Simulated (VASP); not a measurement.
Level of theory: PBE GGA with D4 dispersion, VASP's PBE PAW potentials (set 64) (plane waves; VASP 6.6.1).

Input for VASP

**POSCAR**
```
ZrSe2
1
    1.8804247142    -3.2569913708     0.0000000000
    1.8804247142     3.2569913708    -0.0000000000
    0.0000000000     0.0000000000     6.1427077694
Zr Se
1 2
Direct
  0.0000000000   0.0000000000   0.0000000000
  0.3333330000   0.6666670000   0.2588879035
  0.6666670000   0.3333330000   0.7411120965
```

INCAR:
```
! general
SYSTEM =ZrSe2
PREC   =Accurate
ENCUT  =520   ! plane-wave cut-off (eV)
LREAL  =.False.
LASPH  =.True.

! electronic loop
EDIFF  =1E-7   ! SCF stop (eV)
NELM   =100
ALGO   =Normal
LMAXMIX=4   ! l cut-off of mixed one-centre charges

! smearing
ISMEAR =-5

! functional
GGA    =PE   ! PBE
IVDW   =13

! ions
ISIF   =2   ! forces and stress, cell fixed

! output
LWAVE  =.False.
LCHARG =.True.
LORBIT =11
NEDOS  =601   ! DOS grid

! other
LEFG   =.True.
```

### KPOINTS
```
Automatic mesh
0
Gamma
8 8 4
0 0 0
```

POTCAR, in this order: Zr_sv Se (PBE.64 set). Program: vasp_std.

The run wrote:

File OSZICAR:
```
       N       E                     dE             d eps       ncg     rms          rms(c)
DAV:   1     0.172678044416E+03    0.17268E+03   -0.11772E+04  1120   0.137E+03
DAV:   2    -0.112472289423E+02   -0.18393E+03   -0.18228E+03  1496   0.306E+02
DAV:   3    -0.208614582365E+02   -0.96142E+01   -0.95940E+01  1896   0.646E+01
DAV:   4    -0.211256722010E+02   -0.26421E+00   -0.26411E+00  1536   0.860E+00
DAV:   5    -0.211302458292E+02   -0.45736E-02   -0.45735E-02  1744   0.948E-01    0.137E+01
DAV:   6    -0.196181586611E+02    0.15121E+01   -0.75426E+00  1320   0.144E+01    0.562E+00
DAV:   7    -0.195564651300E+02    0.61694E-01   -0.49521E-01  1480   0.420E+00    0.264E+00
DAV:   8    -0.195551805039E+02    0.12846E-02   -0.95372E-02  1552   0.195E+00    0.530E-01
DAV:   9    -0.195564833076E+02   -0.13028E-02   -0.96099E-03  1432   0.771E-01    0.219E-01
DAV:  10    -0.195567585605E+02   -0.27525E-03   -0.91573E-04  1720   0.255E-01    0.794E-02
DAV:  11    -0.195567405729E+02    0.17988E-04   -0.37730E-05  1400   0.457E-02    0.242E-02
DAV:  12    -0.195567532194E+02   -0.12647E-04   -0.30345E-05  1448   0.382E-02    0.745E-03
DAV:  13    -0.195567541268E+02   -0.90737E-06   -0.98203E-07  1512   0.640E-03    0.285E-03
DAV:  14    -0.195567543102E+02   -0.18341E-06   -0.72508E-07  1448   0.547E-03    0.573E-04
DAV:  15    -0.195567543070E+02    0.31737E-08   -0.45226E-08  1080   0.135E-03
   1 F= -.20501660E+02 E0= -.20501660E+02  d E =0.000000E+00
```

**OUTCAR**
```
------------------------ aborting loop because EDIFF is reached ----------------------------------------
  Edisp (eV):   -0.94491
  FORCE on cell =-STRESS in cart. coord.  units (eV):
  Direction    XX          YY          ZZ          XY          YZ          ZX
  --------------------------------------------------------------------------------------
  Total      -0.07087    -0.07087    -0.00642     0.00000    -0.00000     0.00000
  in kB      -1.50915    -1.50915    -0.13670     0.00000    -0.00000     0.00000
  external pressure =       -1.05 kB  Pullay stress =        0.00 kB
  volume of cell :       75.24
      direct lattice vectors                 reciprocal lattice vectors
     1.880424714 -3.256991371  0.000000000     0.265897377 -0.153515912  0.000000000
     1.880424714  3.256991371  0.000000000     0.265897377  0.153515912  0.000000000
     0.000000000  0.000000000  6.142707769     0.000000000  0.000000000  0.162794656
  FREE ENERGIE OF THE ION-ELECTRON SYSTEM (eV)
  ---------------------------------------------------
  free  energy   TOTEN  =       -20.5016603780 eV

  energy  without entropy=      -20.5016603780  energy(sigma->0) =      -20.50166038

 total charge

# of ion       s       p       d       tot
------------------------------------------
    1        2.168   6.009   1.467   9.644
    2        1.464   2.398   0.029   3.891
    3        1.464   2.398   0.029   3.891
--------------------------------------------------
tot          5.096  10.805   1.525  17.426

 Electric field gradients after diagonalization (V/A^2)
 (convention: |V_zz| > |V_xx| > |V_yy|)
----------------------------------------------------------------------
 ion       V_xx      V_yy      V_zz     asymmetry (V_yy - V_xx)/ V_zz
----------------------------------------------------------------------
   1      14.692    14.690   -29.382       0.000
   2      -3.103    -3.103     6.206       0.000
   3      -3.103    -3.103     6.206       0.000
```
(Selected blocks of OUTCAR.)

The compound is ZrSe2 in the 1T layered structure. It was relaxed first.
